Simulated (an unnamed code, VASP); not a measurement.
# Cross-check of Ta2MoCS4 (2H-MoS2 under Ta2CS2 MXene, AA') between VASP and the unnamed code, part 2 of 2

One calculation is typed for both programs; each brings its own data sets. How far apart do they land? Of the first pair: The structure shown is the start of the unnamed-code relaxation below; VASP solves that cell, so the two are compared at the walk's first step.

VASP 6.6.1 and the unnamed code.

So far: The structure; the unnamed code: relaxation, LDA.

## Step 3: VASP: single point, LDA, start cell, pair 1

Level of this step: LDA, no spin polarisation; plane waves and PAW (S, Mo_sv, Ta_pv, C) (VASP).

The same cell, functional (in two slightly different forms), mesh and smearing now go to VASP, with its own data sets.

Lines of VASP's logs that name or quote its potential files are left out.

Input file INCAR:

```
SYSTEM = Ta2MoCS4
PREC = Accurate
ENCUT = 520
EDIFF = 1E-06
NELM = 120
ISMEAR = -1
SIGMA = 0.05
LREAL = .FALSE.
ALGO = Normal
GGA = PW92
NBANDS = 40
LASPH = .TRUE.
LORBIT = 11
LWAVE = .FALSE.
LCHARG = .FALSE.
ISIF = 2
LDIPOL = .TRUE.
IDIPOL = 3
DIPOL = 0.5 0.5 0.505
LVHAR = .TRUE.
GGA_COMPAT = .FALSE.
NELMDL = -8
KPAR = 2
```

Input file POSCAR:

```
Ta2MoCS4
1.0
    3.2030400000      0.0000000000      0.0000000000
   -1.6015200000      2.7739140000      0.0000000000
    0.0000000000      0.0000000000     55.7789960000
S Mo Ta C
4 1 2 1
Direct
    0.3333333333      0.6666666667      0.3890353279
    0.3333333333      0.6666666667      0.4475268433
    0.0000000000      0.0000000000      0.5013105291
    0.6666666667      0.3333333333      0.6109646721
    0.0000000000      0.0000000000      0.4182810856
    0.6666666667      0.3333333333      0.5333167345
    0.0000000000      0.0000000000      0.5789584667
    0.3333333333      0.6666666667      0.5561376006
```

Input file KPOINTS:

```
Automatic mesh
0
Gamma
12 12 1
0 0 0
```

PAW data sets: S, Mo_sv, Ta_pv and C (LDA family, release 64).

Run with:

```sh
$ mpirun -np 2 vasp_std
```

Numbers of over 12 decimals in the logs are rounded to 6 here.

Output:

```text
[banner, memory and clock lines left out]
running    2 mpi-ranks, on    1 nodes
 distrk:  each k-point on    1 cores,    2 groups
 distr:  one band on    1 cores,    1 groups

 POSCAR found type information on POSCAR S MoTaC
 POSCAR found :  4 types and       8 ions
|                                                                             |
|               ----> ADVICE to this user running VASP <----                  |
|                                                                             |
|     You enforced a specific xc type in the INCAR file but a different       |
|     [... a line on the potential file left out ...]
|     I HOPE YOU KNOW WHAT YOU ARE DOING!                                     |
|                                                                             |

 LDA part: xc-table for (Slater(with rela. corr.)+PW92), standard interpolation
|                                                                             |
|           W    W    AA    RRRRR   N    N  II  N    N   GGGG   !!!           |
|           W    W   A  A   R    R  NN   N  II  NN   N  G    G  !!!           |
|           W    W  A    A  R    R  N N  N  II  N N  N  G       !!!           |
|           W WW W  AAAAAA  RRRRR   N  N N  II  N  N N  G  GGG   !            |
|           WW  WW  A    A  R   R   N   NN  II  N   NN  G    G                |
|           W    W  A    A  R    R  N    N  II  N    N   GGGG   !!!           |
|                                                                             |
|     One of the lattice vectors is very long (>50 A), but AMIN is rather     |
|     large. This can spoil convergence since charge sloshing might occur     |
|     along the long lattice vector. If problems with convergence are         |
|     observed, try to decrease AMIN to a smaller value (e.g. 0.01).          |
|     Note: This warning only applies if the self-consistency cycle is        |
|     used.                                                                   |
|                                                                             |

 POSCAR, INCAR and KPOINTS ok, starting setup
 FFT: planning ... GRIDC
 FFT: planning ... GRID_SOFT
 FFT: planning ... GRID
 WAVECAR not read
 entering main loop
       N       E                     dE             d eps       ncg     rms          rms(c)
DAV:   1     0.520427964315E+03    0.52043E+03   -0.30627E+04  1992   0.126E+03
DAV:   2    -0.283746718302E+02   -0.54880E+03   -0.53605E+03  2040   0.296E+02
DAV:   3    -0.784985724023E+02   -0.50124E+02   -0.49169E+02  1840   0.852E+01
DAV:   4    -0.803770047429E+02   -0.18784E+01   -0.18566E+01  2032   0.167E+01
DAV:   5    -0.804314910431E+02   -0.54486E-01   -0.54311E-01  2048   0.272E+00
DAV:   6    -0.804335092468E+02   -0.20182E-02   -0.20171E-02  2072   0.514E-01
DAV:   7    -0.804336002400E+02   -0.90993E-04   -0.90924E-04  2056   0.990E-02
DAV:   8    -0.804336052513E+02   -0.50113E-05   -0.50099E-05  1912   0.211E-02    0.355E+01
DAV:   9    -0.748186646002E+02    0.56149E+01   -0.38449E+01  1864   0.288E+01    0.163E+01
DAV:  10    -0.927294880900E+02   -0.17911E+02   -0.57659E+01  2176   0.370E+01    0.213E+01
DAV:  11    -0.139353479168E+03   -0.46624E+02   -0.10287E+03  2656   0.543E+01    0.652E+01
DAV:  12    -0.148989023672E+03   -0.96355E+01   -0.16775E+02  1936   0.382E+01    0.536E+01
DAV:  13    -0.723478011234E+02    0.76641E+02   -0.22538E+02  2192   0.273E+01    0.137E+01
DAV:  14    -0.754125934675E+02   -0.30648E+01   -0.62854E+01  1896   0.202E+01    0.762E+00
[...]
DAV:  66    -0.736913240607E+02    0.11997E-03   -0.10078E-04  1952   0.762E-02    0.723E-02
DAV:  67    -0.736910683808E+02    0.25568E-03   -0.24899E-04  1936   0.163E-01    0.823E-02
DAV:  68    -0.736910544560E+02    0.13925E-04   -0.17136E-04  1688   0.577E-02    0.849E-02
DAV:  69    -0.736909543245E+02    0.10013E-03   -0.11031E-04  1976   0.120E-01    0.833E-02
DAV:  70    -0.736909556110E+02   -0.12865E-05   -0.48250E-05  1728   0.365E-02    0.805E-02
DAV:  71    -0.736909560544E+02   -0.44336E-06   -0.14299E-05  1696   0.132E-02    0.836E-02
DAV:  72    -0.736909549110E+02    0.11433E-05   -0.11120E-06  1256   0.638E-03    0.823E-02
DAV:  73    -0.736909554664E+02   -0.55542E-06   -0.73424E-07  1184   0.317E-03
   1 F= -.73690955E+02 E0= -.73683555E+02  d E =-.148000E-01
```

From OUTCAR (step 3):

```text
ion  position               nearest neighbor table
   1  0.333  0.667  0.389-   5 2.47   5 2.47   5 2.47
   2  0.333  0.667  0.448-   5 2.47   5 2.47   5 2.47
   3  0.000  0.000  0.501-   6 2.57   6 2.57   6 2.57
   4  0.667  0.333  0.611-   7 2.57   7 2.57   7 2.57
   5  0.000  0.000  0.418-   2 2.47   1 2.47   2 2.47   1 2.47   2 2.47   1 2.47
   6  0.667  0.333  0.533-   8 2.25   8 2.25   8 2.25   3 2.57   3 2.57   3 2.57   7 3.15   7 3.15
                             7 3.15
   7  0.000  0.000  0.579-   8 2.25   8 2.25   8 2.25   4 2.57   4 2.57   4 2.57   6 3.15   6 3.15
                             6 3.15
   8  0.333  0.667  0.556-   6 2.25   7 2.25   7 2.25   6 2.25   7 2.25   6 2.25

  LATTYP: Found a hexagonal cell.
 ALAT       =     3.2030400000
 C/A-ratio  =    17.4143925771

 Subroutine GETGRP returns: Found  6 space group operations
 (whereof  6 operations were pure point group operations)

The static configuration has the point symmetry C_3v.

 Found     19 irreducible k-points:

   k-points           NKPTS =     19   k-points in BZ     NKDIM =     19   number of bands    NBANDS=     40

   dimension x,y,z NGX =    24 NGY =   24 NGZ =  420
   dimension x,y,z NGXF=    48 NGYF=   48 NGZF=  840

   ENCUT  =  520.0 eV  38.22 Ry    6.18 a.u.   5.96  5.96103.71*2*pi/ulx,y,z

   NELECT =      64.0000    total number of electrons

 k-points in reciprocal lattice and weights: Automatic mesh
   0.00000000  0.00000000  0.00000000       0.007
   0.08333333 -0.00000000  0.00000000       0.042
   0.16666667 -0.00000000  0.00000000       0.042
   0.25000000 -0.00000000  0.00000000       0.042
   0.33333333  0.00000000  0.00000000       0.042
   0.41666667 -0.00000000  0.00000000       0.042
   0.50000000 -0.00000000  0.00000000       0.021
   0.08333333  0.08333333  0.00000000       0.042
   0.16666667  0.08333333  0.00000000       0.083
[...]
0.33333333  0.25000000  0.00000000       0.083
   0.33333333  0.33333333  0.00000000       0.014

 dipolmoment           0.000000      0.000000      0.000891 electrons x Angstroem

 average (electrostatic) potential at core
       1 -94.5476       2 -94.5798       3 -94.3190       4 -94.2950       5 -84.5974
       6 -46.1971       7 -46.1915       8 -61.6408

 E-fermi :  -2.2722

 k-point     1 :       0.0000    0.0000    0.0000
  band No.  band energies     occupation
    ...
     28      -3.8414      2.00000
     29      -3.2495      2.00000
     30      -2.7442      1.99984
     31      -2.5150      1.98457
     32      -2.5150      1.98457
     33      -2.0638      0.03052
     34      -2.0638      0.03052
     35      -0.5996      0.00000
     36      -0.5996      0.00000
     37      -0.2673      0.00000
    ...

 k-point     2 :       0.0833   -0.0000    0.0000
  band No.  band energies     occupation
    ...
     28      -3.7918      2.00000
     29      -3.3371      2.00000
     30      -3.1590      2.00000
     31      -2.9722      2.00000
     32      -2.8046      1.99995
     33      -1.9251      0.00193
     34      -1.7716      0.00009
     35      -0.6106      0.00000
     36      -0.4197      0.00000
     37      -0.4001      0.00000
    ...

 k-point     3 :       0.1667   -0.0000    0.0000
  band No.  band energies     occupation
    ...
     28      -3.9221      2.00000
     29      -3.8252      2.00000
     30      -3.4006      2.00000
     31      -3.3449      2.00000
     32      -3.2039      2.00000
     33      -1.8958      0.00108
     34      -1.5718      0.00000
     35      -0.8311      0.00000
     36      -0.6254      0.00000
     37      -0.5037      0.00000
    ...

  Total       -7.9851249     -7.9851249    -19.7881390     -0.0000000      0.0000000     -0.0000000
  in kB      -25.8146506    -25.8146504    -63.9719350     -0.0000000      0.0000000     -0.0000000
  external PRESSURE =     -38.5337453 kB  Pullay stress =       0.0000000 kB

  energy-cutoff  :      520.00
  volume of cell :      495.59
      direct lattice vectors                 reciprocal lattice vectors
     3.203040000  0.000000000  0.000000000     0.312203407  0.180250722  0.000000000
    -1.601520000  2.773914000  0.000000000     0.000000000  0.360501443  0.000000000
     0.000000000  0.000000000 55.778996000     0.000000000  0.000000000  0.017927895

 POSITION                                       TOTAL-FORCE (eV/Angst)
 -----------------------------------------------------------------------------------
     -0.00000      1.84928     21.70000         0.000000      0.000000      1.813112
     -0.00000      1.84928     24.96260        -0.000000      0.000000     -1.708393
      0.00000      0.00000     27.96260         0.000000      0.000000      2.113001
      1.60152      0.92464     34.07900        -0.000000      0.000000     -2.203141
      0.00000      0.00000     23.33130        -0.000000     -0.000000     -0.023669
      1.60152      0.92464     29.74787         0.000000      0.000000      0.087619
      0.00000      0.00000     32.29372         0.000000      0.000000     -0.086923
     -0.00000      1.84928     31.02080         0.000000     -0.000000      0.008394
 -----------------------------------------------------------------------------------
    total drift:                               -0.000000     -0.000000      0.002825

  FREE ENERGIE OF THE ION-ELECTRON SYSTEM (eV)
  ---------------------------------------------------
  free  energy   TOTEN  =       -73.6909554664 eV

  energy  without entropy=      -73.6761554734  energy(sigma->0) =      -73.68355547

 vacuum level on the upper side and lower side of the slab         3.274         3.245

 total charge
# of ion       s       p       d       tot
------------------------------------------
    1        1.363   2.291   0.000   3.654
    2        1.365   2.285   0.000   3.650
    3        1.365   2.294   0.000   3.659
    4        1.365   2.298   0.000   3.662
    5        2.276   6.192   3.865  12.332
    6        0.290   6.217   2.336   8.842
    7        0.290   6.217   2.335   8.842
    8        0.855   1.542   0.000   2.396
--------------------------------------------------
tot          9.167  29.336   8.535  47.038

[... 3 further parts left out ...]
```

This run has no spin polarisation, so a moment on Mo, if there is one, isn't seen.

## Step 4: Comparison

Known differences besides the potentials themselves: the unnamed code cuts the interaction across the vacuum, VASP repeats the sheet with a dipole correction (LDIPOL); the data sets hold 68 valence electrons in the unnamed code (on its default PAW (the set named soft_2) files) and 64 in VASP; the cutoff is 420 eV in the unnamed code and 520 eV in VASP; VASP's log shows a relativistic correction to its local exchange, the unnamed code's none. Total energies have different zeros and are not compared.

Forces (eV/Å; atoms numbered as in POSCAR):

```tsv
atom	unnamed code x, y, z	VASP x, y, z
S1	0.000, 0.000, 1.814	0.000, 0.000, 1.813
S2	0.000, 0.000, -1.713	0.000, 0.000, -1.708
S3	0.000, 0.000, 2.132	0.000, 0.000, 2.113
S4	0.000, 0.000, -2.222	0.000, 0.000, -2.203
Mo5	0.000, 0.000, -0.025	0.000, 0.000, -0.024
Ta6	0.000, 0.000, 0.126	0.000, 0.000, 0.088
Ta7	0.000, 0.000, -0.125	0.000, 0.000, -0.087
C8	0.000, 0.000, 0.008	0.000, 0.000, 0.008
```

The forces differ by 12 meV/Å r.m.s., which is 1.5 % of the r.m.s. force of 0.805 eV/Å (both taken over all components). VASP's last cycles still show a density residual of 8e-03, so its state may not be settled. Where the cell holds vacuum, a pressure given here is an average over it and none of the material.

## Step 5: unnamed code: relaxation, LDA

This run makes the geometry at which the two programs are then compared.

The structure compared here is the end of the unnamed-code relaxation.

This is the run of step 2 again, met here at its other cell.

## Step 6: VASP: single point, LDA, relaxed cell, pair 2

The same cell, functional (in two slightly different forms), mesh and smearing now go to VASP, with its own data sets.

INCAR is that of step 3.

Input file POSCAR:

```
Ta2MoCS4
1.0
    3.1901735401      0.0000000000      0.0000000000
   -1.5950867701      2.7627713282      0.0000000000
    0.0000000000      0.0000000000     55.7789958147
S Mo Ta C
4 1 2 1
Direct
    0.3333333333      0.6666666667      0.3970045439
    0.3333333333      0.6666666667      0.4518363773
    0.0000000000      0.0000000000      0.5020554370
    0.6666666667      0.3333333333      0.6028554042
    0.0000000000      0.0000000000      0.4244032093
    0.6666666667      0.3333333333      0.5312689608
    0.0000000000      0.0000000000      0.5736260248
    0.3333333333      0.6666666667      0.5524812889
```

KPOINTS is that of step 3.

Run with:

```sh
$ mpirun -np 2 vasp_std
```

Output:

```text
[banner, memory and clock lines left out]
running    2 mpi-ranks, on    1 nodes
[...]
[... a notice as in an earlier step ...]

 LDA part: xc-table for (Slater(with rela. corr.)+PW92), standard interpolation
 [... a notice as in an earlier step ...]

 POSCAR, INCAR and KPOINTS ok, starting setup
[...]
entering main loop
       N       E                     dE             d eps       ncg     rms          rms(c)
DAV:   1     0.497368928631E+03    0.49737E+03   -0.31241E+04  2072   0.127E+03
DAV:   2    -0.318888566825E+02   -0.52926E+03   -0.51699E+03  2056   0.292E+02
DAV:   3    -0.793074697063E+02   -0.47419E+02   -0.46487E+02  1808   0.827E+01
DAV:   4    -0.810603069026E+02   -0.17528E+01   -0.17366E+01  1944   0.166E+01
[...]
DAV:  79    -0.745009070468E+02    0.14034E-05   -0.49326E-05  1568   0.273E-02    0.990E-02
DAV:  80    -0.745009080591E+02   -0.10124E-05   -0.98187E-07  1288   0.473E-03    0.992E-02
DAV:  81    -0.745009073709E+02    0.68825E-06   -0.31526E-06  1520   0.152E-02
   1 F= -.74500907E+02 E0= -.74493743E+02  d E =-.143289E-01
```

Parts of OUTCAR (step 6):

```text
  Total        0.3276821      0.3276821      0.3207715     -0.0000000      0.0000000     -0.0000000
  in kB        1.0679067      1.0679067      1.0453853     -0.0000000      0.0000000     -0.0000000
  external PRESSURE =       1.0603996 kB  Pullay stress =       0.0000000 kB

 POSITION                                       TOTAL-FORCE (eV/Angst)
 -----------------------------------------------------------------------------------
     -0.00000      1.84185     22.14451         0.000000     -0.000000     -0.000162
     -0.00000      1.84185     25.20298        -0.000000     -0.000000     -0.003571
      0.00000      0.00000     28.00415        -0.000000     -0.000000     -0.029367
      1.59509      0.92092     33.62667        -0.000000      0.000000      0.034618
      0.00000      0.00000     23.67278        -0.000000      0.000000      0.000960
      1.59509      0.92092     29.63365        -0.000000      0.000000     -0.055108
      0.00000      0.00000     31.99628         0.000000     -0.000000      0.047900
     -0.00000      1.84185     30.81685         0.000000     -0.000000      0.004730
 -----------------------------------------------------------------------------------
    total drift:                               -0.000000      0.000000      0.000388

  FREE ENERGIE OF THE ION-ELECTRON SYSTEM (eV)
  ---------------------------------------------------
  free  energy   TOTEN  =       -74.5009073709 eV

  energy  without entropy=      -74.4865785141  energy(sigma->0) =      -74.49374294

[... 1 part as in an earlier step ...]

[... 2 further parts left out ...]
[key lines of the parts left out:]
E-fermi :  -2.2033
```

## Step 7: Differences

What differs besides the data sets and the points named for the pairs above, as far as they apply: the data sets hold 68 valence electrons in the unnamed code (on its default PAW (the set named soft_2) files) and 64 in VASP. Total energies have different zeros and are not compared.

The largest component of a force difference here is 53 meV/Å. VASP's last cycles still show a density residual of 1e-02, so its state may not be settled. Where the cell holds vacuum, a pressure given here is an average over it and none of the material.

## Step 8: Outcome

```
r.m.s. force difference (single point, LDA, start cell, pair 1)   : 1.5 % of the r.m.s. force
r.m.s. force difference (single point, LDA, relaxed cell, pair 2) : 17 meV/Å
```

**Reading.** The r.m.s. force difference is 17 meV/Å (single point, LDA, relaxed cell, pair 2), beyond the 12 meV/Å picked in this series as the mark of a large difference. The data sets hold unlike numbers of valence electrons (68 in the unnamed code and 64 in VASP), so part of the differences may come from the potentials. What causes the difference of the single point, LDA, relaxed cell, pair 2 pair stays open here. Such differences can come from data sets, numerical settings and the points named under the comparisons, not from the functional's error against experiment.

[Lines on the potential files, build, host, timing and source positions are cut from VASP's logs without a mark.]

[Logs are printed without paths, hosts, clocks, repeated set-up lines and the standing remarks that a program may print on its own settings, such as how far it seeks lower states.]

[Hosts, paths, dates, database ids (printed as entryN), source tags and the programs' standing remarks are cut or masked in the printed files.]

[VASP runs that did not converge can be left out without a line of their own.]
